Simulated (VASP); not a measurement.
Level of theory: vdW-DF-cx, VASP's PBE PAW potentials (set 64) (plane waves; VASP 6.6.1).

Input for VASP

INCAR:
```
AGGAC  =  0.0
ALGO  =  Normal
EDIFF  =  1E-7
ENCUT  =  520
GGA  =  CX
ICHARG  =  11
ISMEAR  =  0
LASPH  =  T
LCHARG  =  F
LMAXMIX  =  4
LORBIT  =  11
LREAL  =  F
LUSE_VDW  =  T
LWAVE  =  F
NELM  =  100
PREC  =  Accurate
SIGMA  =  0.05
SYSTEM  =  Bi
```

**KPOINTS**
```
k-points along high-symmetry lines
12
Line-mode
Reciprocal
  0.000000   0.000000   0.000000 ! GAMMA
 -0.500000  -0.500000  -0.500000 ! T

 -0.500000  -0.500000  -0.500000 ! T
 -0.240257  -0.759743  -0.500000 ! H_2

  0.240257  -0.500000  -0.240257 ! H_0
 -0.000000  -0.500000   0.000000 ! L

 -0.000000  -0.500000   0.000000 ! L
  0.000000   0.000000   0.000000 ! GAMMA

  0.000000   0.000000   0.000000 ! GAMMA
  0.370129  -0.370129   0.000000 ! S_0

 -0.000000  -0.629871  -0.370129 ! S_2
  0.000000  -0.500000  -0.500000 ! F

  0.000000  -0.500000  -0.500000 ! F
  0.000000   0.000000   0.000000 ! GAMMA
```

### POSCAR
```
Bi
1
    4.0987370447    -2.2660225337    -0.0168261876
    4.0987370447     2.2660225337    -0.0168261876
    2.8612367444     0.0000000000     3.7078445100
Bi
2
Direct
  0.2368305522   0.2368305522   0.2368305522
  0.7631694478   0.7631694478   0.7631694478
```

POTCAR, in this order: Bi_d (PBE.64 set). Program: vasp_std. Read from the step before: CHGCAR.

What VASP printed:

### OUTCAR
```
 ion  position               nearest neighbor table
   1  0.237  0.237  0.237-   2 3.09   2 3.09   2 3.09   2 3.45   2 3.45   2 3.45
   2  0.763  0.763  0.763-   1 3.09   1 3.09   1 3.09   1 3.45   1 3.45   1 3.45
  LATTYP: Found a trigonal (rhomboedric) cell.
 ALAT       =     4.6834588293
 COS(alpha) =     0.5318067760
 Subroutine PRICEL returns:
 Original cell was already a primitive cell.
 Subroutine GETGRP returns: Found 12 space group operations
The static configuration has the point symmetry D_3d.
The dynamic configuration has the point symmetry D_3d.
 Subroutine INISYM returns: Found 12 space group operations
   k-points           NKPTS =     84   k-points in BZ     NKDIM =     84   number of bands    NBANDS=     19
   number of dos      NEDOS =    301   number of ions     NIONS =      2
   total plane-waves  NPLWV =  46656
   dimension x,y,z NGX =    36 NGY =   36 NGZ =   36
   dimension x,y,z NGXF=    72 NGYF=   72 NGZF=   72
   ions per type =               2
   PREC   = accura    normal or accurate (medium, high low for compatibility)
   ISTART =      0    job   : 0-new  1-cont  2-samecut
   ICHARG =     11    charge: 1-file 2-atom 10-const
   ISPIN  =      1    spin polarized calculation?
   LNONCOLLINEAR =      F non collinear calculations
   LSORBIT =      F    spin-orbit coupling
   INIWAV =      1    electr: 0-lowe 1-rand  2-diag
   ENCUT  =  520.0 eV  38.22 Ry    6.18 a.u.   8.71  8.71  8.71*2*pi/ulx,y,z
   NELM   =    100;   NELMIN=  2; NELMDL= -5     # of ELM steps
   EDIFF  = 0.1E-06   stopping-criterion for ELM
   LREAL  =      F    real-space projection
   NLSPLINE    = F    spline interpolate recip. space projectors
   LMAXMIX     =    4 max onsite mixed and CHGCAR
   VOSKOWN=      0    Vosko Wilk Nusair interpolation
   EDIFFG = 0.1E-05   stopping-criterion for IOM
   NSW    =      0    number of steps for IOM
   NBLOCK =      1;   KBLOCK =      1    inner block; outer block
   IBRION =     -1    ionic relax: 0-MD 1-quasi-New 2-CG
   NFREE  =      0    steps in history (QN), initial steepest desc. (CG)
   ISIF   =      2    stress and relaxation
   ISYM   =      2    0-nonsym 1-usesym 2-fastsym
   TEIN   =    0.0    initial temperature
   TEBEG  =    0.0;   TEEND  =   0.0 temperature during run
   SMASS  =  -3.00    Nose mass-parameter (am)
   PSTRESS=    0.0 pullay stress
   NELECT =      30.0000    total number of electrons
   EFERMI =   0.00;   METHOD = LEGACY
   ISMEAR =     0;   SIGMA  =   0.05  broadening in eV -4-tet -1-fermi 0-gaus
   IALGO  =     38    algorithm
   LDIAG  =      T    sub-space diagonalisation (order eigenvalues)
   IMIX   =      4    mixing-type and parameters
     AMIX     =   0.40;   BMIX     =  1.00
     AMIX_MAG =   1.60;   BMIX_MAG =  1.00
     AMIN     =   0.10
   GGA     = CX    functional components
   VOSKOWN =     0    Vosko Wilk Nusair interpolation
   LHFCALC =     F    Hartree Fock is set to
   LHFONE  =     F    Hartree Fock one center treatment
   AEXX    =    0.0000 exact exchange contribution
   LUSE_VDW   =     T    switch on vdW DFT
   IVDW    =     0    specifies the selected vdW correction
   LEPSILON=     F    determine dielectric tensor
   LRPA    =     F    only Hartree local field effects (RPA)
  energy-cutoff  :      520.00
  volume of cell :       69.09
      direct lattice vectors                 reciprocal lattice vectors
     4.098737045 -2.266022534 -0.016826188     0.121603572 -0.220650939 -0.093837972
     4.098737045  2.266022534 -0.016826188     0.121603572  0.220650939 -0.093837972
     2.861236744  0.000000000  3.707844510     0.001103673  0.000000000  0.268846799
 k-point     1 :   0.0000 0.0000 0.0000  plane waves:    1887
 k-point     2 :  -0.0455-0.0455-0.0455  plane waves:    1875
 k-point     3 :  -0.0909-0.0909-0.0909  plane waves:    1872
 k-point     4 :  -0.1364-0.1364-0.1364  plane waves:    1860
 k-point     5 :  -0.1818-0.1818-0.1818  plane waves:    1869
 k-point     6 :  -0.2273-0.2273-0.2273  plane waves:    1874
 k-point     7 :  -0.2727-0.2727-0.2727  plane waves:    1880
 k-point     8 :  -0.3182-0.3182-0.3182  plane waves:    1883
...
```

OSZICAR:
```
       N       E                     dE             d eps       ncg     rms          rms(c)
DAV:   1     0.304699696778E+03    0.30470E+03   -0.16785E+04  3192   0.192E+03
DAV:   2     0.249999993847E+02   -0.27970E+03   -0.27503E+03  3198   0.457E+02
DAV:   3     0.123219142493E+01   -0.23768E+02   -0.23132E+02  3727   0.155E+02
DAV:   4     0.412283588870E+00   -0.81991E+00   -0.81709E+00  3657   0.314E+01
DAV:   5     0.370551010766E+00   -0.41733E-01   -0.41730E-01  4426   0.633E+00
DAV:   6     0.369662521175E+00   -0.88849E-03   -0.88848E-03  4281   0.821E-01
DAV:   7     0.369638609136E+00   -0.23912E-04   -0.23912E-04  4451   0.115E-01
DAV:   8     0.369638283361E+00   -0.32578E-06   -0.32514E-06  4333   0.156E-02
DAV:   9     0.369638278052E+00   -0.53087E-08   -0.52626E-08  2317   0.230E-03
   1 F= 0.36963828E+00 E0= 0.37080820E+00  d E =-.233985E-02
```

OUTCAR:
```
 val. band max:        6.3197493033   @ k =  -0.3583  -0.6417  -0.5000

 cond. band min:       6.3582205510   @ k =  -0.4528  -0.5472  -0.5000



 k-point     1 :       0.0000    0.0000    0.0000
  band No.  band energies     occupation
      1     -16.4711      2.00000
      2     -16.4711      2.00000
      3     -16.3149      2.00000
      4     -16.3149      2.00000
      5     -16.3046      2.00000
      6     -16.1254      2.00000
      7     -16.1169      2.00000
      8     -16.1169      2.00000
      9     -15.9905      2.00000
     10     -15.9905      2.00000
     11      -6.7930      2.00000
     12      -1.0748      2.00000
     13       4.8914      2.00000
     14       5.1465      2.00000
     15       5.1465      2.00000
     16       9.1029      0.00000
     17       9.4064      0.00000
     18       9.4064      0.00000
     19      11.9525      0.00000

 k-point     2 :      -0.0455   -0.0455   -0.0455
  band No.  band energies     occupation
      1     -16.4694      2.00000
      2     -16.4694      2.00000
      3     -16.3141      2.00000
      4     -16.3141      2.00000
      5     -16.3038      2.00000
      6     -16.1261      2.00000
      7     -16.1176      2.00000
      8     -16.1176      2.00000
      9     -15.9924      2.00000
     10     -15.9924      2.00000
     11      -6.7761      2.00000
     12      -1.1246      2.00000
     13       4.9122      2.00000
     14       5.1534      2.00000
     15       5.1534      2.00000
     16       9.0357      0.00000
     17       9.3444      0.00000
     18       9.3444      0.00000
     19      11.7868      0.00000

 k-point     3 :      -0.0909   -0.0909   -0.0909
  band No.  band energies     occupation
      1     -16.4643      2.00000
      2     -16.4643      2.00000
      3     -16.3118      2.00000
      4     -16.3118      2.00000
      5     -16.3016      2.00000
      6     -16.1281      2.00000
      7     -16.1194      2.00000
      8     -16.1194      2.00000
...
```

The density is held fixed in this step, so its total energy and stress have no physical meaning. Unless said otherwise, spin-orbit coupling is left out, though it shifts the bands of the heavy elements here.

The crystal is Bi in the a7 structure. It was relaxed first. The band edges printed above cover only the k-points on this path, so the sliver between them is no sign of a true gap: bismuth is a semimetal.
